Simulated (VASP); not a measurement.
Method: vdW-DF-cx, VASP's PBE PAW potentials (set 64) (plane waves; VASP 6.6.1).

The input files of a VASP run:

POSCAR:
```
Al
1
   -0.0000000000     2.0125166492     2.0125166492
    2.0125166492    -0.0000000000     2.0125166492
    2.0125166492     2.0125166492    -0.0000000000
Al
1
Direct
  0.0000000000   0.0000000000   0.0000000000
```

### KPOINTS
```
k-points along high-symmetry lines
15
Line-mode
Reciprocal
  0.000000   0.000000   0.000000 ! GAMMA
  0.500000   0.000000   0.500000 ! X

  0.500000   0.000000   0.500000 ! X
  0.625000   0.250000   0.625000 ! U

  0.375000   0.375000   0.750000 ! K
  0.000000   0.000000   0.000000 ! GAMMA

  0.000000   0.000000   0.000000 ! GAMMA
  0.500000   0.500000   0.500000 ! L

  0.500000   0.500000   0.500000 ! L
  0.500000   0.250000   0.750000 ! W

  0.500000   0.250000   0.750000 ! W
  0.500000   0.000000   0.500000 ! X
```

INCAR:
```
! general
SYSTEM   = Al
PREC     = Accurate
ENCUT    = 520
LREAL    = .False.
LASPH    = .True.
ICHARG   = 11

! electronic loop
EDIFF    = 1E-7
NELM     = 100
ALGO     = Normal

! smearing
ISMEAR   = 0
SIGMA    = 0.05

! functional
GGA      = CX
LUSE_VDW = .True.
AGGAC    = 0.0

! output
LWAVE    = .False.
LCHARG   = .False.
LORBIT   = 11
```

POTCAR, in this order: Al (PBE.64 set). Program: vasp_std. Read from the step before: CHGCAR.

Output

File OUTCAR:
```
 ion  position               nearest neighbor table
   1  0.000  0.000  0.000-
  LATTYP: Found a face centered cubic cell.
 ALAT       =     4.0250332984
 Subroutine PRICEL returns:
 Original cell was already a primitive cell.
 Subroutine GETGRP returns: Found 48 space group operations
The static configuration has the point symmetry O_h .
The dynamic configuration has the point symmetry O_h .
 Subroutine INISYM returns: Found 48 space group operations
   k-points           NKPTS =     90   k-points in BZ     NKDIM =     90   number of bands    NBANDS=      5
   number of dos      NEDOS =    301   number of ions     NIONS =      1
   total plane-waves  NPLWV =  13824
   dimension x,y,z NGX =    24 NGY =   24 NGZ =   24
   dimension x,y,z NGXF=    48 NGYF=   48 NGZF=   48
   ions per type =               1
   PREC   = accura    normal or accurate (medium, high low for compatibility)
   ISTART =      0    job   : 0-new  1-cont  2-samecut
   ICHARG =     11    charge: 1-file 2-atom 10-const
   ISPIN  =      1    spin polarized calculation?
   LNONCOLLINEAR =      F non collinear calculations
   LSORBIT =      F    spin-orbit coupling
   INIWAV =      1    electr: 0-lowe 1-rand  2-diag
   ENCUT  =  520.0 eV  38.22 Ry    6.18 a.u.   5.29  5.29  5.29*2*pi/ulx,y,z
   NELM   =    100;   NELMIN=  2; NELMDL= -5     # of ELM steps
   EDIFF  = 0.1E-06   stopping-criterion for ELM
   LREAL  =      F    real-space projection
   NLSPLINE    = F    spline interpolate recip. space projectors
   LMAXMIX     =    2 max onsite mixed and CHGCAR
   VOSKOWN=      0    Vosko Wilk Nusair interpolation
   EDIFFG = 0.1E-05   stopping-criterion for IOM
   NSW    =      0    number of steps for IOM
   NBLOCK =      1;   KBLOCK =      1    inner block; outer block
   IBRION =     -1    ionic relax: 0-MD 1-quasi-New 2-CG
   NFREE  =      0    steps in history (QN), initial steepest desc. (CG)
   ISIF   =      2    stress and relaxation
   ISYM   =      2    0-nonsym 1-usesym 2-fastsym
   TEIN   =    0.0    initial temperature
   TEBEG  =    0.0;   TEEND  =   0.0 temperature during run
   SMASS  =  -3.00    Nose mass-parameter (am)
   PSTRESS=    0.0 pullay stress
   NELECT =       3.0000    total number of electrons
   EFERMI =   0.00;   METHOD = LEGACY
   ISMEAR =     0;   SIGMA  =   0.05  broadening in eV -4-tet -1-fermi 0-gaus
   IALGO  =     38    algorithm
   LDIAG  =      T    sub-space diagonalisation (order eigenvalues)
   IMIX   =      4    mixing-type and parameters
     AMIX     =   0.40;   BMIX     =  1.00
     AMIX_MAG =   1.60;   BMIX_MAG =  1.00
     AMIN     =   0.10
   GGA     = CX    functional components
   VOSKOWN =     0    Vosko Wilk Nusair interpolation
   LHFCALC =     F    Hartree Fock is set to
   LHFONE  =     F    Hartree Fock one center treatment
   AEXX    =    0.0000 exact exchange contribution
   LUSE_VDW   =     T    switch on vdW DFT
   IVDW    =     0    specifies the selected vdW correction
   LEPSILON=     F    determine dielectric tensor
   LRPA    =     F    only Hartree local field effects (RPA)
  energy-cutoff  :      520.00
  volume of cell :       16.30
      direct lattice vectors                 reciprocal lattice vectors
     0.000000000  2.012516649  2.012516649    -0.248445150  0.248445150  0.248445150
     2.012516649  0.000000000  2.012516649     0.248445150 -0.248445150  0.248445150
     2.012516649  2.012516649  0.000000000     0.248445150  0.248445150 -0.248445150
 k-point     1 :   0.0000 0.0000 0.0000  plane waves:     459
 k-point     2 :   0.0357 0.0000 0.0357  plane waves:     435
 k-point     3 :   0.0714 0.0000 0.0714  plane waves:     435
 k-point     4 :   0.1071 0.0000 0.1071  plane waves:     435
 k-point     5 :   0.1429 0.0000 0.1429  plane waves:     443
 k-point     6 :   0.1786 0.0000 0.1786  plane waves:     443
 k-point     7 :   0.2143 0.0000 0.2143  plane waves:     443
 k-point     8 :   0.2500 0.0000 0.2500  plane waves:     431
 k-point     9 :   0.2857 0.0000 0.2857  plane waves:     444
 k-point    10 :   0.3214 0.0000 0.3214  plane waves:     444
...
```

**OSZICAR**
```
       N       E                     dE             d eps       ncg     rms          rms(c)
DAV:   1     0.531223076669E-01    0.53122E-01   -0.79035E+02   910   0.309E+02
DAV:   2    -0.225220981281E+01   -0.23053E+01   -0.21984E+01  1130   0.314E+01
DAV:   3    -0.227449527252E+01   -0.22285E-01   -0.22246E-01  1305   0.385E+00
DAV:   4    -0.227457024110E+01   -0.74969E-04   -0.74968E-04  1250   0.212E-01
DAV:   5    -0.227457066901E+01   -0.42791E-06   -0.42758E-06  1235   0.129E-02
DAV:   6    -0.227457067478E+01   -0.57708E-08   -0.52386E-08  1320   0.126E-03
   1 F= -.22745707E+01 E0= -.22735702E+01  d E =-.200102E-02
```

OUTCAR:
```
 val. band max:        7.2541058346   @ k =   0.5000   0.1429   0.6429

 cond. band min:       7.2924462487   @ k =   0.3214   0.3214   0.6429



 k-point     1 :       0.0000    0.0000    0.0000
  band No.  band energies     occupation
      1      -3.0752      2.00000
      2      20.7593      0.00000
      3      20.7593      0.00000
      4      20.7593      0.00000
      5      22.4236      0.00000

 k-point     2 :       0.0357    0.0000    0.0357
  band No.  band energies     occupation
      1      -3.0286      2.00000
      2      20.2474      0.00000
      3      20.2474      0.00000
      4      20.4033      0.00000
      5      22.3101      0.00000

 k-point     3 :       0.0714    0.0000    0.0714
  band No.  band energies     occupation
      1      -2.8890      2.00000
      2      19.3831      0.00000
      3      19.3831      0.00000
      4      19.6201      0.00000
      5      21.9952      0.00000

 k-point     4 :       0.1071    0.0000    0.1071
  band No.  band energies     occupation
      1      -2.6567      2.00000
      2      18.5169      0.00000
      3      18.5169      0.00000
      4      18.7260      0.00000
      5      21.5384      0.00000

 k-point     5 :       0.1429    0.0000    0.1429
  band No.  band energies     occupation
      1      -2.3320      2.00000
      2      17.7054      0.00000
      3      17.7054      0.00000
      4      17.8428      0.00000
      5      21.0011      0.00000

 k-point     6 :       0.1786    0.0000    0.1786
  band No.  band energies     occupation
      1      -1.9157      2.00000
      2      16.9632      0.00000
      3      16.9632      0.00000
      4      17.0142      0.00000
      5      20.0416      0.00000

 k-point     7 :       0.2143    0.0000    0.2143
  band No.  band energies     occupation
      1      -1.4087      2.00000
      2      16.2580      0.00000
      3      16.2957      0.00000
      4      16.2957      0.00000
...
```

The density is held fixed in this step, so its total energy and stress have no physical meaning.

Al is a metal: the "val. band max" and "cond. band min" above are only the highest filled and lowest empty levels among the sampled points of the path, and the space between them is no band gap. The occupations, and so these two levels, follow from a Fermi level found from the path's points alone, which don't sample the Brillouin zone evenly. The crystal's Fermi level must be taken from the self-consistent run on a full mesh.

The crystal is Al in the fcc structure. It was relaxed first.
